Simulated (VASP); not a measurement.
Calculation: PBE GGA, VASP's PBE PAW potentials (set 64) (plane waves; VASP).

Input for VASP

File KPOINTS:
```
Automatic
0
Gamma
10 4 1
0 0 0
```

### INCAR
```
SYSTEM = Zr
PREC = Accurate
ENCUT = 210
EDIFF = 1E-6
NELM = 100
ALGO = Normal
LREAL = .FALSE.
LASPH = .TRUE.
ISMEAR = -1
SIGMA = 0.1
GGA = PE
LMAXMIX = 4
LWAVE = .FALSE.
LCHARG = .FALSE.
ISIF = 2
LDIPOL = .TRUE.
IDIPOL = 3
DIPOL = 0.5 0.5 0.511
```

POSCAR:
```
Zr
1
    3.1872280000     0.0000000000     0.0000000000
    0.0000000000    10.2549280000     0.0000000000
    0.0000000000     0.0000000000    21.4350000000
Zr
12
Direct
  0.7453700000   0.0000000000   0.4132870000
  0.7453700000   0.5000000000   0.4132870000
  0.7453700000   0.2500000000   0.3265690000
  0.2453700000   0.7500000000   0.3699280000
  0.2453700000   0.0000000000   0.5433590000
  0.2453700000   0.5000000000   0.5433590000
  0.2453700000   0.2500000000   0.4566410000
  0.7453700000   0.7500000000   0.5000000000
  0.7453700000   0.0000000000   0.6734310000
  0.7453700000   0.5000000000   0.6734310000
  0.7453700000   0.2500000000   0.5867130000
  0.2453700000   0.7500000000   0.6300720000
```

POTCAR, in this order: Zr_sv (PBE.64 set). Program: vasp_std.

The cell holds a wide vacuum, so values per volume refer to the whole cell.

What does the run give for the energy per atom (σ→0), largest force, band gap (on the k-mesh)?

| Item | Value |
|---|---|
| energy per atom (σ→0) | -7.842 eV/atom |
| band gap (on the k-mesh) | none (metal, semimetal or under 0.01 eV) |
| largest force | 1.093 eV/Å |

File OSZICAR:
```
...
DAV:  28    -0.944389094785E+02   -0.58513E-04   -0.23367E-05  3032   0.117E-02    0.471E-03
DAV:  29    -0.944389807542E+02   -0.71276E-04   -0.75359E-06  2992   0.676E-03    0.432E-03
DAV:  30    -0.944390084966E+02   -0.27742E-04   -0.42935E-06  2632   0.521E-03    0.167E-03
DAV:  31    -0.944390162876E+02   -0.77910E-05   -0.64413E-07  2144   0.254E-03    0.972E-04
DAV:  32    -0.944390195704E+02   -0.32828E-05   -0.30733E-07  2024   0.152E-03    0.509E-04
DAV:  33    -0.944390205971E+02   -0.10267E-05   -0.23663E-07  2016   0.111E-03    0.586E-04
DAV:  34    -0.944390208876E+02   -0.29049E-06   -0.13458E-07  1936   0.739E-04
   1 F= -.94439021E+02 E0= -.94099256E+02  d E =-.679530E+00
```

The cell is an unrelaxed slab with vacuum, cut from a hypothetical double-hcp (ABAC) stacking of Zr, not from its stable hcp phase. The cutoff was lowered from 300 to 210 eV as a test, so the energy and forces shouldn't be taken as converged.
